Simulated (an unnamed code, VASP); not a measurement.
# Cross-check of Si4Ni3Pt between VASP and the unnamed code, part 2 of 2

Wanted: the spread between two codes on one cell, functional and k mesh. The cell is taken from a series of runs on this material, whose earlier steps may have relaxed, scaled, displaced or heated it; both programs get it as it stands.

VASP 6.6.1 and the unnamed code.

So far: Starting point; VASP: relaxation of cell and atoms, PBEsol.

## Step 3: unnamed code: relaxation of cell and atoms, PBEsol

Level of this step: the unnamed code beside VASP: Kohn-Sham DFT, plane waves, PBEsol (unnamed code).

The unnamed code runs on its PAW soft_1 files.

The same cell, functional, mesh and smearing now go to the unnamed code.

Contents of input.yaml:

```yaml
crystal:
  lattice:
    - [5.26277002, 0.0, 0.0]
    - [0.0, 3.39596231, 0.0]
    - [0.0, 0.0, 5.7020548]
  atoms:
    - { symbol: Pt, position: [0.00779, 0.25, 0.18752] }
    - { symbol: Ni, position: [0.49221, 0.75, 0.68752] }
    - { symbol: Ni, position: [0.50779, 0.25, 0.31248] }
    - { symbol: Ni, position: [0.99221, 0.75, 0.81248] }
    - { symbol: Si, position: [0.32128, 0.75, 0.0825] }
    - { symbol: Si, position: [0.17872, 0.25, 0.5825] }
    - { symbol: Si, position: [0.82128, 0.75, 0.4175] }
    - { symbol: Si, position: [0.67872, 0.25, 0.9175] }
kpoints:
  mp_grid: { grid: [7, 10, 6] }
scf:
  occupations: { method: fermi_dirac, width: 0.05 }
hamiltonian:
  xc: pbesol
  pseudopotentials: { kind: paw, paw: { folder: soft_1 }, xc_functional: pbe }
basis:
  ecutwfc: 600
output:
  forces: true
  stress: true
  write_density: true
  write_potential: true
  elf: true
  volumetric_format: npy
relax:
  f_tol: 0.005
  max_steps: 70
  cell: { stress_tol: 0.02, p_target: 0 }
```

Run with:

```console
> dft run input.yaml --threads 4 --pin off --max-ram 10240MiB --backend cpu --events-out ev --progress --plain --runs-dir out
```

Numbers of over 12 decimals in the logs are rounded to 6 here.

Output:

```text
Engine: dft, aarch64-unknown-linux-gnu
Pseudopotentials: kind: paw
Pseudopotential: Pt, paw, valence charge 18, recommended cutoff 420 eV (normal), soft_1/Pt.paw
Pseudopotential: Ni, paw, valence charge 18, recommended cutoff 420 eV (normal), soft_1/Ni.paw
Pseudopotential: Si, paw, valence charge 4, recommended cutoff 420 eV (normal), soft_1/Si.paw
Functional definition: PBEsol
  exchange = pbesol_x
  correlation = pbesol_c
Crystal: 8 atoms, lattice volume = 101.908 Å³
Basis set: ecut = 600 eV, 3423 PW (Γ), exchange–correlation on 90×60×96 points (8 copies of the dense FFT grid, shifted against one another)
Bands: 53, of which v1, the nominal top of the filled ones, is band 44 counted from 1 (43 counted from 0)
Symmetry: 2 space group operations
Space group: Pm (ITA 6), of the structure as read, at distance tolerance 4.7e-5 Å
k-points: 132 of 420 (time reversal used)
Non-local potential: Pt, projectors of the file, l = 0: 3, l = 1: 2, l = 2: 2, l = 3: 1
Non-local potential: Ni, projectors of the file, l = 0: 3, l = 1: 2, l = 2: 3, l = 3: 1
Non-local potential: Si, projectors of the file, l = 0: 2, l = 1: 2, l = 2: 1
PAW form: soft (Blöchl's): semilocal exchange-correlation on the pseudo side does not see the compensation charge
PAW frozen core: Pt, regenerated for the run's functional, and the local potential with it (the file was generated under x = pbe(κ = 0.804, μ = 0.219515), c = pbe(β = 0.066725))
PAW frozen core: Ni, regenerated for the run's functional, and the local potential with it (the file was generated under x = pbe(κ = 0.804, μ = 0.219515), c = pbe(β = 0.066725))
PAW frozen core: Si, regenerated for the run's functional, and the local potential with it (the file was generated under x = pbe(κ = 0.804, μ = 0.219515), c = pbe(β = 0.066725))
PAW one-centre angular grid: Pt, 590 points (default); XC on 64 Gauss nodes
PAW one-centre angular grid: Ni, 590 points (default); XC on 64 Gauss nodes
PAW one-centre angular grid: Si, 110 points (default); XC on 64 Gauss nodes
Initial density: superposition of atomic densities (chi_scale 0.1, normalization cell, long waves kept (reshape's long-wave potential 0.05 eV rms))
Initial wavefunctions: pseudopotential atomic-orbital guess
Functional: x = pbesol(κ = 0.804, μ = 0.123457), c = pbesol(β = 0.046)
SCF iter   1: F=—  HF=-32305.174779 eV  |F-HF|=—  |Δ(HF+E_count)|=         —  Δρ=2.75e-1  dr2=1.36e2  ethr=3.10e-3  ⟨swp⟩=6.7  Hψ=30535  notcnv=0  defer=26
preconditioner: auto → Kerker (q_TF=auto, 2.662 Å⁻¹)  [metal: Δε(μ)=0.011 eV  Ē_g=8.212 eV  σ=0.050 eV  W_gap=0.05  n_scr=38 (ndim 8)  ℏωp=27.5 eV  f_vac=0.000  D(μ)=2.27/eV (n_scr^D=10)]
SCF iter   2: F=—  HF=-32294.598781 eV  |F-HF|=—  |Δ(HF+E_count)|=    1.06e1  Δρ=8.91e-2  dr2=1.93e1  ethr=3.10e-3  ⟨swp⟩=4.6  Hψ=16734  notcnv=0  defer=236
SCF iter   3: F=—  HF=-32291.755022 eV  |F-HF|=—  |Δ(HF+E_count)|=    2.84e0  Δρ=3.68e-2  dr2=5.04e0  ethr=3.10e-3  ⟨swp⟩=3.0  Hψ=15114  notcnv=0  defer=256
SCF iter   4: F=—  HF=-32291.196304 eV  |F-HF|=—  |Δ(HF+E_count)|=   5.59e-1  Δρ=1.90e-2  dr2=7.90e-1  ethr=3.10e-3  ⟨swp⟩=3.5  Hψ=10696  notcnv=0  defer=252
SCF iter   5: F=—  HF=-32291.013161 eV  |F-HF|=—  |Δ(HF+E_count)|=   1.83e-1  Δρ=6.80e-3  dr2=4.51e-2  ethr=8.97e-4  ⟨swp⟩=3.3  Hψ=12377  notcnv=0  defer=233
SCF iter   6: F=—  HF=-32291.025712 eV  |F-HF|=—  |Δ(HF+E_count)|=   1.26e-2  Δρ=2.90e-3  dr2=1.14e-2  ethr=5.12e-5  ⟨swp⟩=2.7  Hψ=12534  notcnv=0  defer=232
SCF iter   7: F=—  HF=-32291.025181 eV  |F-HF|=—  |Δ(HF+E_count)|=   5.31e-4  Δρ=2.27e-3  dr2=6.62e-3  ethr=1.29e-5  ⟨swp⟩=2.1  Hψ=11014  notcnv=0  defer=232
SCF iter   8: F=—  HF=-32291.024324 eV  |F-HF|=—  |Δ(HF+E_count)|=   8.57e-4  Δρ=7.14e-4  dr2=8.78e-4  ethr=7.52e-6  ⟨swp⟩=1.7  Hψ=7110  notcnv=0  defer=232
SCF iter   9: F=—  HF=-32291.024200 eV  |F-HF|=—  |Δ(HF+E_count)|=   1.24e-4  Δρ=2.11e-4  dr2=5.54e-5  ethr=9.98e-7  ⟨swp⟩=2.2  Hψ=9750  notcnv=0  defer=232
SCF iter  10: F=—  HF=-32291.024232 eV  |F-HF|=—  |Δ(HF+E_count)|=   3.25e-5  Δρ=4.16e-5  dr2=2.02e-6  ethr=6.30e-8  ⟨swp⟩=2.2  Hψ=11234  notcnv=0  defer=232
[...]
SCF 1 converged in 13 iterations: F = -32291.024232 eV  dr2 = 4.29e-9
  greatest PAW one-centre occupation: 1.001 electrons in one spin orbital (limit 2), on the Ni atom at site 2 (counted from 0), in its partial waves of l = 1
[...]
SCF 7 converged in 6 iterations: F = -32291.309197 eV  dr2 = 1.88e-10
relax step   7: F+E_penalty+E_count = -32291.30919743 eV  Δ(F+E_penalty+E_count) = -5.226e-6 eV  max|allowed force component| = 8.807e-4 eV/Å  Δτ_max = 0.0004 Å  P = -0.004 GPa  Ω = 100.844 Å³  energy of the carried Pulay correction = +1.376e-4 eV  (6 SCF iters, dr2 threshold 3.03e-9 eV, accepted)
Initial wavefunctions: pseudopotential atomic-orbital guess (no wavefunctions were taken with the density)
[...]
SCF iter   4: F=—  HF=-32291.309061 eV  |F-HF|=—  |Δ(HF+E_count)|=  6.91e-11  Δρ=3.11e-7  dr2=6.36e-11  ethr=1.00e-12  ⟨swp⟩=1.0  Hψ=6996  notcnv=0
iter 5 did not close the SCF: its close was put off for the readings that it lacked (scf_convergence_deferred on its scf_iter line)
SCF iter   5: F=-32291.309061 eV  HF=-32291.309061 eV  |F-HF|=3.64e-12  |Δ(HF+E_count)|=    0.00e0  Δρ=9.24e-8  dr2=6.31e-12  ethr=1.00e-12  ⟨swp⟩=1.0  Hψ=6996  notcnv=0
iter 6 did not close the SCF: its close was put off for the readings that it lacked (scf_convergence_deferred on its scf_iter line)
SCF iter   6: F=-32291.309061 eV  HF=-32291.309061 eV  |F-HF|=3.64e-12  |Δ(HF+E_count)|=  3.64e-12  Δρ=2.33e-8  dr2=8.43e-13  ethr=1.00e-12  ⟨swp⟩=1.0  Hψ=6996  notcnv=0
iter 7 did not close the SCF: its close was put off for the readings that it lacked (scf_convergence_deferred on its scf_iter line)
SCF iter   7: F=-32291.309061 eV  HF=-32291.309061 eV  |F-HF|=7.28e-12  |Δ(HF+E_count)|=    0.00e0  Δρ=1.33e-8  dr2=1.67e-13  ethr=1.00e-12  ⟨swp⟩=1.0  Hψ=6996  notcnv=0
iter 8 did not close the SCF: its close was put off for the readings that it lacked (scf_convergence_deferred on its scf_iter line)
SCF iter   8: F=-32291.309061 eV  HF=-32291.309061 eV  |F-HF|=7.28e-12  |Δ(HF+E_count)|=  7.28e-12  Δρ=5.46e-9  dr2=2.65e-14  ethr=1.00e-12  ⟨swp⟩=1.0  Hψ=6996  notcnv=0
SCF iter   9: F=-32291.309061 eV  HF=-32291.309061 eV  |F-HF|=0.00e0  |Δ(HF+E_count)|=  1.46e-11  Δρ=1.62e-9  dr2=1.66e-15  ethr=1.00e-12  ⟨swp⟩=3.0  Hψ=26115  notcnv=0
SCF 8 converged in 9 iterations: F = -32291.309061 eV  dr2 = 1.66e-15
relax step   8: F+E_penalty+E_count = -32291.30906057 eV  Δ(F+E_penalty+E_count) = +1.369e-4 eV  max|allowed force component| = 8.744e-4 eV/Å  Δτ_max = 0.0000 Å  P = -0.003 GPa  Ω = 100.844 Å³  stress off target by 1.15e-2 GPa  SCF on the basis re-selected at this cell (its energy is not comparable with the rows above)  (9 SCF iters)
basis re-selected at this cell: Δ(F+E_penalty+E_count) = +1.369e-4 eV, ΔP = +0.000 GPa vs the last step (what re-selecting the basis moved, of the pressure what is left beyond the Pulay correction that the steps carried, after the strain that the cell walked since its last selection, with what the two solves' SCF thresholds leave and, on support functions, any second-order correction that the steps lacked; it is no m [...]
SCF converged after 9 iterations
Free energy (F): -32291.309061 eV
Harris-Foulkes:  -32291.309061 eV  (|F-HF|=0.00e0)
Internal energy: -32291.292357 eV  (E = F + TS)
E sigma→0 (E₀):  -32291.300709 eV
Entropy (-TS):   -0.016703 eV (-2.088 meV/atom)
Fermi energy:    15.658026 eV
--- Per-component energies (eV) ---
  E_band       = -1169.047474
  E_kinetic    = 1799.934741
  E_local      = -13392.419881  (includes V_loc(G=0)·N_el)
  E_nonlocal   = -54.820299
  E_hartree    = 6754.225645
  E_xc         = -801.812012
  E_vxc        = -912.372366  (∫ρ·V_xc dr)
  E_paw        = -16202.393215  (= ΣΔE_a)
  E_vpaw       = -2117.822023  (= ΣTr[D̂ρ^β])
  E_aug_tail   = 0.001066  (compensation charges beyond the density's cutoff)
  E_ewald      = -10395.013544
  E_core_change = 1.005142  (= ΣΔE_core)
  E_smearing   = -0.016703  (= −TS)
  E_closure    = 0.000000  (closes the sum)
  Σ components = -32291.309061   (vs F -32291.309061, Δ=0.00e0)
--- Forces (eV/Å), atoms counted from 1 ---
  atom   1  Pt     0.00030072     0.00000000     0.00018974
  atom   2  Ni     0.00010698     0.00000000    -0.00020409
  atom   3  Ni    -0.00052304    -0.00000000     0.00068267
  atom   4  Ni    -0.00038242     0.00000000    -0.00005060
  atom   5  Si     0.00021213     0.00000000    -0.00033029
  atom   6  Si    -0.00026037    -0.00000000    -0.00087440
  atom   7  Si     0.00054252     0.00000000     0.00042113
  atom   8  Si     0.00000347    -0.00000000     0.00016585
  max |Σ_I F_I| component: 1.81e-8 eV/Å
--- Stress (GPa, compression-positive) ---
       -0.011388       0.000000      -0.001146
        0.000000       0.002930       0.000000
       -0.001146       0.000000      -0.001576
  P = ⅓ Tr σ = -0.0033 GPa (-0.033 kbar)
--- Band table (eV; the first three rows and the last of 132) ---
  k-point 0: bands = [... 40 lower, 13.6400, 14.2914, 14.4681, 14.6773, 16.2790, 17.2699, 18.7983, 19.4119, ... 5 higher]
  k-point 1: bands = [... 40 lower, 13.8740, 14.3250, 14.6872, 14.7440, 16.4747, 17.5380, 18.3981, 19.4436, ... 5 higher]
  k-point 2: bands = [... 40 lower, 13.9662, 14.1634, 14.8758, 15.5657, 16.4330, 17.5339, 18.0993, 18.9395, ... 5 higher]
  k-point 131: bands = [... 40 lower, 13.7172, 13.7456, 13.8502, 13.8725, 16.2281, 16.2643, 16.6920, 17.2683, ... 5 higher]
--- Relaxed structure (7 steps of the walk, 7 accepted, 1 SCFs on fresh bases) ---
  F+E_penalty+E_count = -32291.30906057 eV   max|allowed force component| = 8.744e-4 eV/Å   (the final SCF, on the basis selected at the relaxed cell)
  cell:  # Å, volume = 100.8443 Å³
    - [5.217641, 1.2217129815633234e-18, -0.011004]
    - [7.883474336252245e-19, 3.408835, 6.990186484110835e-19]
    - [-0.011923, 1.1737004935905578e-18, 5.669869]
  atoms:
    - { symbol: Pt, position: [0.00523683, 0.250000, 0.186431] }
    - { symbol: Ni, position: [0.487926, 0.750000, 0.689345] }
    - { symbol: Ni, position: [0.505435, 0.250000, 0.315472] }
    - { symbol: Ni, position: [0.994749, 0.750000, 0.805370] }
    - { symbol: Si, position: [0.336189, 0.750000, 0.076091] }
    - { symbol: Si, position: [0.186710, 0.250000, 0.595603] }
    - { symbol: Si, position: [0.810652, 0.750000, 0.430914] }
    - { symbol: Si, position: [0.673102, 0.250000, 0.900773] }
```

Together with any earlier pass of the relaxation (not shown), it took 5.3 min on 4 threads of Arm Neoverse V1, shared host.

## Step 4: Side by side

Known differences besides the potentials themselves: the data sets hold 88 valence electrons in the unnamed code (on its PAW soft_1 files) and 56 in VASP; the unnamed code makes its cores anew for this functional, VASP keeps those of its PBE data sets; the unnamed code adds a Pulay correction to the stress that steers its cell, VASP none. Total energies have different zeros and are not compared.

The two programs side by side:

| quantity | unnamed code | VASP | difference |
| --- | --- | --- | --- |
| volume (Å³) | 100.84 | 100.94 | -0.09 % |
| edge a after relaxation, in the typed setting (Å) | 5.218 | 5.221 | -0.07 % |
| edge b after relaxation, in the typed setting (Å) | 3.409 | 3.406 | +0.08 % |
| edge c after relaxation, in the typed setting (Å) | 5.670 | 5.676 | -0.10 % |

## Step 5: Results

```
difference in edge c after relaxation, in the typed setting (relaxation of cell and atoms, PBEsol) : -0.10 %
```

The difference in edge c after relaxation, in the typed setting is -0.10 % (relaxation of cell and atoms, PBEsol), within the 1.2 % picked in this series as the mark of a large difference, as far as the stopping tolerances let one tell. The data sets hold unlike numbers of valence electrons (88 in the unnamed code and 56 in VASP), so part of the differences may come from the potentials. How closely two codes agree says nothing of how well the functional describes the real material.

[Lines on the potential files, build, host, timing and source positions are cut from VASP's logs without a mark.]

[Logs are printed without paths, hosts, clocks, repeated set-up lines and the standing remarks that a program may print on its own settings, such as how far it seeks lower states.]

[Hosts, paths, dates, database ids (printed as entryN), source tags and the programs' standing remarks are cut or masked in the printed files.]

[VASP runs that did not converge can be left out without a line of their own.]
